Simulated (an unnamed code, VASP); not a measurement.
# Hf2CS2 (Hf2CS2 MXene, 1 layer): VASP beside the unnamed code, part 2 of 2

One calculation is typed for both programs; each brings its own data sets. How far apart do they land? Of the first pair: The structure shown is the start of the unnamed-code relaxation below; VASP solves that cell, so the two are compared at the walk's first step.

VASP 6.6.1 and the unnamed code.

So far: Starting point; the unnamed code: relaxation, PBE.

## 3. VASP: single point, PBE, start cell, pair 1

Level of this step: PBE; plane waves and PAW (S, Hf_pv, C) (VASP).

The same cell, functional, mesh and smearing now go to VASP, with its own data sets.

Lines of VASP's logs that name or quote its potential files are left out.

File INCAR:

```
SYSTEM = Hf2CS2
PREC = Accurate
ENCUT = 520
EDIFF = 1E-06
NELM = 120
ISMEAR = -1
SIGMA = 0.05
LREAL = .FALSE.
ALGO = Normal
GGA = PE
NBANDS = 24
LASPH = .TRUE.
LORBIT = 11
LWAVE = .FALSE.
LCHARG = .FALSE.
ISIF = 2
LDIPOL = .TRUE.
IDIPOL = 3
DIPOL = 0.5 0.5 0.5
LVHAR = .TRUE.
GGA_COMPAT = .FALSE.
NELMDL = -8
KPAR = 2
```

File POSCAR:

```
Hf2CS2
1.0
    3.2890000000      0.0000000000      0.0000000000
   -1.6445000000      2.8483580000      0.0000000000
    0.0000000000      0.0000000000     21.2202990000
S Hf C
2 2 1
Direct
    0.3333333333      0.6666666667      0.3534351707
    0.6666666667      0.3333333333      0.6465648293
    0.6666666667      0.3333333333      0.4388438400
    0.3333333333      0.6666666667      0.5611561600
    0.0000000000      0.0000000000      0.5000000000
```

File KPOINTS:

```
Automatic mesh
0
Gamma
12 12 1
0 0 0
```

The projector-augmented-wave data sets are S, Hf_pv and C (PBE family, release 64).

On the command line:

```sh
> mpirun -np 2 vasp_std
```

Numbers of over 12 decimals in the logs are rounded to 6 here.

The log of the run:

```text
[banner, memory and clock lines left out]
running    2 mpi-ranks, on    1 nodes
 distrk:  each k-point on    1 cores,    2 groups
 distr:  one band on    1 cores,    1 groups

 POSCAR found type information on POSCAR S HfC
 POSCAR found :  3 types and       5 ions
 LDA part: xc-table for (Slater+PW92), standard interpolation
 POSCAR, INCAR and KPOINTS ok, starting setup
 FFT: planning ... GRIDC
 FFT: planning ... GRID_SOFT
 FFT: planning ... GRID
 WAVECAR not read
 entering main loop
       N       E                     dE             d eps       ncg     rms          rms(c)
DAV:   1     0.194069419752E+03    0.19407E+03   -0.17985E+04  1088   0.124E+03
DAV:   2    -0.292344934410E+02   -0.22330E+03   -0.21796E+03  1168   0.276E+02
DAV:   3    -0.471037089089E+02   -0.17869E+02   -0.17564E+02  1208   0.667E+01
DAV:   4    -0.476159051221E+02   -0.51220E+00   -0.50949E+00  1272   0.125E+01
DAV:   5    -0.476305289636E+02   -0.14624E-01   -0.14618E-01  1200   0.193E+00
DAV:   6    -0.476312669295E+02   -0.73797E-03   -0.73790E-03  1312   0.434E-01
DAV:   7    -0.476313028041E+02   -0.35875E-04   -0.35874E-04  1232   0.808E-02
DAV:   8    -0.476313046069E+02   -0.18028E-05   -0.18027E-05  1184   0.184E-02    0.776E+01
DAV:   9    -0.429914075788E+02    0.46399E+01   -0.21716E+01  1056   0.198E+01    0.558E+01
DAV:  10    -0.429550340798E+02    0.36373E-01   -0.30701E+00  1152   0.949E+00    0.638E+00
DAV:  11    -0.428620477700E+02    0.92986E-01   -0.54379E-01  1216   0.348E+00    0.244E+00
DAV:  12    -0.428534646747E+02    0.85831E-02   -0.67824E-02  1144   0.136E+00    0.104E+00
DAV:  13    -0.428523298890E+02    0.11348E-02   -0.15617E-02  1232   0.727E-01    0.459E-01
DAV:  14    -0.428519769456E+02    0.35294E-03   -0.40984E-03  1184   0.324E-01    0.349E-01
[...]
DAV:  20    -0.428524235453E+02   -0.18763E-04   -0.32484E-06  1048   0.726E-03    0.984E-03
DAV:  21    -0.428524354534E+02   -0.11908E-04   -0.13199E-06   896   0.345E-03    0.430E-03
DAV:  22    -0.428524517300E+02   -0.16277E-04   -0.15059E-06   928   0.414E-03    0.590E-03
DAV:  23    -0.428524674772E+02   -0.15747E-04   -0.36649E-07   816   0.220E-03    0.141E-03
DAV:  24    -0.428524819322E+02   -0.14455E-04   -0.71227E-07   864   0.234E-03    0.261E-03
DAV:  25    -0.428524836814E+02   -0.17493E-05   -0.41582E-08   824   0.768E-04    0.880E-04
DAV:  26    -0.428524858112E+02   -0.21298E-05   -0.89953E-08   800   0.798E-04    0.339E-04
DAV:  27    -0.428524865847E+02   -0.77350E-06   -0.49385E-08   816   0.495E-04
   1 F= -.42852487E+02 E0= -.42843543E+02  d E =-.178870E-01
```

OUTCAR, selected parts (step 3):

```text
ion  position               nearest neighbor table
   1  0.333  0.667  0.353-   3 2.63   3 2.63   3 2.63
   2  0.667  0.333  0.647-   4 2.63   4 2.63   4 2.63
   3  0.667  0.333  0.439-   5 2.30   5 2.30   5 2.30   1 2.63   1 2.63   1 2.63   4 3.22   4 3.22
                             4 3.22
   4  0.333  0.667  0.561-   5 2.30   5 2.30   5 2.30   2 2.63   2 2.63   2 2.63   3 3.22   3 3.22
                             3 3.22
   5  0.000  0.000  0.500-   3 2.30   4 2.30   3 2.30   4 2.30   3 2.30   4 2.30

  LATTYP: Found a hexagonal cell.
 ALAT       =     3.2890000000
 C/A-ratio  =     6.4518999696

 Subroutine GETGRP returns: Found 12 space group operations
 (whereof 12 operations were pure point group operations)

The static configuration has the point symmetry D_3d.

 Found     19 irreducible k-points:

   k-points           NKPTS =     19   k-points in BZ     NKDIM =     19   number of bands    NBANDS=     24

   dimension x,y,z NGX =    24 NGY =   24 NGZ =  160
   dimension x,y,z NGXF=    48 NGYF=   48 NGZF=  320

   ENCUT  =  520.0 eV  38.22 Ry    6.18 a.u.   6.12  6.12 39.46*2*pi/ulx,y,z

   NELECT =      36.0000    total number of electrons

 k-points in reciprocal lattice and weights: Automatic mesh
   0.00000000  0.00000000  0.00000000       0.007
   0.08333333  0.00000000  0.00000000       0.042
   0.16666667 -0.00000000  0.00000000       0.042
   0.25000000  0.00000000  0.00000000       0.042
   0.33333333  0.00000000  0.00000000       0.042
   0.41666667 -0.00000000  0.00000000       0.042
   0.50000000  0.00000000  0.00000000       0.021
   0.08333333  0.08333333  0.00000000       0.042
   0.16666667  0.08333333  0.00000000       0.083
[...]
0.33333333  0.25000000  0.00000000       0.083
   0.33333333  0.33333333  0.00000000       0.014

 dipolmoment           0.000000      0.000000     -0.000000 electrons x Angstroem

 average (electrostatic) potential at core
       1 -92.1475       2 -92.1475       3 -43.3038       4 -43.3038       5 -55.3622

 E-fermi :  -1.4354

 k-point     1 :       0.0000    0.0000    0.0000
  band No.  band energies     occupation
    ...
     12      -4.0798      2.00000
     13      -4.0798      2.00000
     14      -2.9119      2.00000
     15      -1.6433      1.96923
     16      -1.6433      1.96923
     17      -0.5628      0.00000
     18      -0.5628      0.00000
     19      -0.2846      0.00000
     20       0.2918      0.00000
     21       0.2918      0.00000
    ...

 k-point     2 :       0.0833    0.0000    0.0000
  band No.  band energies     occupation
    ...
     12      -4.0364      2.00000
     13      -3.7939      2.00000
     14      -3.0881      2.00000
     15      -1.9110      1.99985
     16      -1.6615      1.97851
     17      -1.3138      0.16159
     18      -0.8992      0.00004
     19      -0.2393      0.00000
     20       0.3405      0.00000
     21       0.5780      0.00000
    ...

 k-point     3 :       0.1667   -0.0000    0.0000
  band No.  band energies     occupation
    ...
     13      -3.7070      2.00000
     14      -3.4679      2.00000
     15      -2.6076      2.00000
     16      -2.3160      2.00000
     17      -1.7847      1.99815
     18      -1.3270      0.20537
     19      -0.7239      0.00000
     20       0.5878      0.00000
     21       1.0489      0.00000
     22       2.0666      0.00000
    ...

  Total        3.5645985      3.5645996     -5.7560167     -0.0000000     -0.0000000      0.0000000
  in kB       28.7283878     28.7283968    -46.3898198     -0.0000000     -0.0000000      0.0000000
  external PRESSURE =       3.6889882 kB  Pullay stress =       0.0000000 kB

  energy-cutoff  :      520.00
  volume of cell :      198.80
      direct lattice vectors                 reciprocal lattice vectors
     3.289000000  0.000000000  0.000000000     0.304043782  0.175539732  0.000000000
    -1.644500000  2.848358000  0.000000000     0.000000000  0.351079464  0.000000000
     0.000000000  0.000000000 21.220299000     0.000000000  0.000000000  0.047124689

 POSITION                                       TOTAL-FORCE (eV/Angst)
 -----------------------------------------------------------------------------------
     -0.00000      1.89891      7.50000         0.000000      0.000000      1.758359
      1.64450      0.94945     13.72030         0.000000     -0.000000     -1.758359
      1.64450      0.94945      9.31240        -0.000000      0.000000     -2.006940
     -0.00000      1.89891     11.90790         0.000000     -0.000000      2.006940
      0.00000      0.00000     10.61015         0.000000      0.000000     -0.000000
 -----------------------------------------------------------------------------------
    total drift:                               -0.000000      0.000000      0.000000

  FREE ENERGIE OF THE ION-ELECTRON SYSTEM (eV)
  ---------------------------------------------------
  free  energy   TOTEN  =       -42.8524865847 eV

  energy  without entropy=      -42.8345995549  energy(sigma->0) =      -42.84354307

 vacuum level on the upper side and lower side of the slab         4.688         4.688

 total charge
# of ion       s       p       d       tot
------------------------------------------
    1        1.365   2.314   0.000   3.679
    2        1.365   2.314   0.000   3.679
    3        0.312   6.578   1.619   8.509
    4        0.312   6.578   1.619   8.509
    5        0.874   1.534   0.000   2.408
--------------------------------------------------
tot          4.229  19.318   3.238  26.784

[... 3 further parts left out ...]
```

Harder data sets than Hf_pv exist (the GW ones), and pressures, volumes and forces can shift noticeably with them.

## 4. Differences

Known differences besides the potentials themselves: the data sets hold 68 valence electrons in the unnamed code (on its default PAW (the set named soft_2) files) and 36 in VASP; the cutoff is 420 eV in the unnamed code and 520 eV in VASP. Total energies have different zeros and are not compared.

Forces (eV/Å; atoms numbered as in POSCAR):

```tsv
atom	unnamed code x, y, z	VASP x, y, z
S1	0.000, 0.000, 1.711	0.000, 0.000, 1.758
S2	0.000, 0.000, -1.711	0.000, 0.000, -1.758
Hf3	0.000, 0.000, -2.008	0.000, 0.000, -2.007
Hf4	0.000, 0.000, 2.008	0.000, 0.000, 2.007
C5	0.000, 0.000, 0.000	0.000, 0.000, 0.000
```

The forces differ by 17 meV/Å r.m.s., which is 1.8 % of the r.m.s. force of 0.974 eV/Å (both taken over all components). Where the cell holds vacuum, a pressure given here is an average over it and none of the material.

## 5. The unnamed code: relaxation, PBE

This run makes the geometry at which the two programs are then compared.

The structure compared here is the end of the unnamed-code relaxation.

This is the run of step 2 again, met here at its other cell.

## 6. VASP: single point, PBE, cell relaxed in part, pair 2

The same cell, functional, mesh and smearing now go to VASP, with its own data sets.

INCAR, as its differences from that of step 3:

```diff
@@ -2,3 +2,3 @@
 PREC = Accurate
-ENCUT = 520
+ENCUT = 600
 EDIFF = 1E-06
```

File POSCAR:

```
Hf2CS2
1.0
    3.4372504102      0.0000000000      0.0000000000
   -1.7186252051      2.9767461744      0.0000000000
    0.0000000000      0.0000000000     21.2202985305
S Hf C
2 2 1
Direct
    0.3333333333      0.6666666667      0.3643491436
    0.6666666667      0.3333333333      0.6356508564
    0.6666666667      0.3333333333      0.4376237529
    0.3333333333      0.6666666667      0.5623762471
    0.0000000000      0.0000000000      0.5000000000
```

KPOINTS is that of step 3.

On the command line:

```sh
> mpirun -np 2 vasp_std
```

The log of the run:

```text
[... set-up lines as in an earlier step ...]
 entering main loop
       N       E                     dE             d eps       ncg     rms          rms(c)
DAV:   1     0.205201663923E+03    0.20520E+03   -0.18890E+04  1072   0.137E+03
DAV:   2    -0.280460678585E+02   -0.23325E+03   -0.22778E+03  1216   0.271E+02
DAV:   3    -0.480095086002E+02   -0.19963E+02   -0.19671E+02  1184   0.693E+01
DAV:   4    -0.485971205072E+02   -0.58761E+00   -0.58629E+00  1280   0.132E+01
[...]
DAV:  27    -0.435089243945E+02   -0.44219E-05   -0.19125E-07   832   0.186E-03    0.600E-03
DAV:  28    -0.435089271552E+02   -0.27607E-05   -0.54739E-07   824   0.272E-03    0.235E-03
DAV:  29    -0.435089273839E+02   -0.22869E-06   -0.70493E-08   784   0.140E-03
   1 F= -.43508927E+02 E0= -.43506493E+02  d E =-.486785E-02
```

From OUTCAR (step 6):

```text
  Total       -0.2956153     -0.2956153     -0.3905211      0.0000000      0.0000000     -0.0000000
  in kB       -2.1813886     -2.1813886     -2.8817124      0.0000000      0.0000000     -0.0000000
  external PRESSURE =      -2.4148299 kB  Pullay stress =       0.0000000 kB

 POSITION                                       TOTAL-FORCE (eV/Angst)
 -----------------------------------------------------------------------------------
     -0.00000      1.98450      7.73160         0.000000      0.000000      0.074189
      1.71863      0.99225     13.48870        -0.000000      0.000000     -0.074189
      1.71863      0.99225      9.28651         0.000000      0.000000     -0.023228
     -0.00000      1.98450     11.93379         0.000000     -0.000000      0.023228
      0.00000      0.00000     10.61015         0.000000      0.000000      0.000000
 -----------------------------------------------------------------------------------
    total drift:                                0.000000      0.000000      0.000000

  FREE ENERGIE OF THE ION-ELECTRON SYSTEM (eV)
  ---------------------------------------------------
  free  energy   TOTEN  =       -43.5089273839 eV

  energy  without entropy=      -43.5040595386  energy(sigma->0) =      -43.50649346

[... 1 part as in an earlier step ...]

[... 2 further parts left out ...]
[key lines of the parts left out:]
E-fermi :  -1.8781
```

## 7. Differences

What differs besides the data sets and the points named for the pairs above, as far as they apply: the data sets hold 68 valence electrons in the unnamed code (on its default PAW (the set named soft_2) files) and 36 in VASP; the cutoff is 420 eV in the unnamed code and 600 eV in VASP; the unnamed code's pressure holds a Pulay correction, VASP's none. Total energies have different zeros and are not compared.

The two programs side by side:

```tsv
quantity	unnamed code	VASP	difference
pressure (GPa)	0.01	-0.24	+0.26
work function, lower of the two faces (eV)	6.21	6.20	0.00
work function, higher of the two faces (eV)	6.21	6.20	0.00
```

Forces (eV/Å; atoms numbered as in POSCAR):

```tsv
atom	unnamed code x, y, z	VASP x, y, z
S1	0.000, 0.000, 0.006	0.000, 0.000, 0.074
S2	0.000, 0.000, -0.006	0.000, 0.000, -0.074
Hf3	0.000, 0.000, -0.001	0.000, 0.000, -0.023
Hf4	0.000, 0.000, 0.001	0.000, 0.000, 0.023
C5	0.000, 0.000, 0.000	0.000, 0.000, 0.000
```

The forces differ by 26 meV/Å r.m.s., where the r.m.s. force is 0.002 eV/Å in the unnamed code and 0.028 eV/Å in VASP: the atoms lie near their places of rest in the unnamed code, so a percentage would say little (all taken over all components). Where the cell holds vacuum, a pressure given here is an average over it and none of the material.

## 8. What the set-up changes

Further runs change the set-up of one program: the unnamed code's method, potentials or start, or VASP's data sets, cutoff or form of LDA. The table gives the unnamed code less VASP for each quantity, since a change that brings one quantity closer may part another.

```tsv
run	r.m.s. force difference (meV/Å)	pressure (GPa)	work function, lower of the two faces (eV)	work function, higher of the two faces (eV)
as above	26	0.26	0.0048	0.0048
VASP with the data sets S, Hf_sv and C	20	0.19	0.0034	0.0034
```

## 9. Summary of results

```yaml
r_m_s_force_difference_single_point_pbe_start_cell_pair_1: 1.8 % of the r.m.s. force
r_m_s_force_difference_single_point_pbe_cell_relaxed_in_part_pair_2: 26 meV/Å
```

In words: The r.m.s. force difference is 26 meV/Å (single point, PBE, cell relaxed in part, pair 2), beyond the 12 meV/Å picked in this series as the mark of a large difference. The data sets hold unlike numbers of valence electrons (68 in the unnamed code and 36 in VASP), so part of the differences may come from the potentials. Single point, PBE, cell relaxed in part, pair 2, VASP with the data sets S, Hf_sv and C: the difference in pressure goes from 0.26 to 0.19 GPa; the difference in work function, lower of the two faces goes from 0.0048 to 0.0034 eV; the difference in work function, higher of the two faces goes from 0.0048 to 0.0034 eV. Such differences can come from data sets, numerical settings and the points named under the comparisons, not from the functional's error against experiment.

[Lines on the potential files, build, host, timing and source positions are cut from VASP's logs without a mark.]

[Logs are printed without paths, hosts, clocks, repeated set-up lines and the standing remarks that a program may print on its own settings, such as how far it seeks lower states.]

[Hosts, paths, dates, database ids (printed as entryN), source tags and the programs' standing remarks are cut or masked in the printed files.]

[VASP runs that did not converge can be left out without a line of their own.]
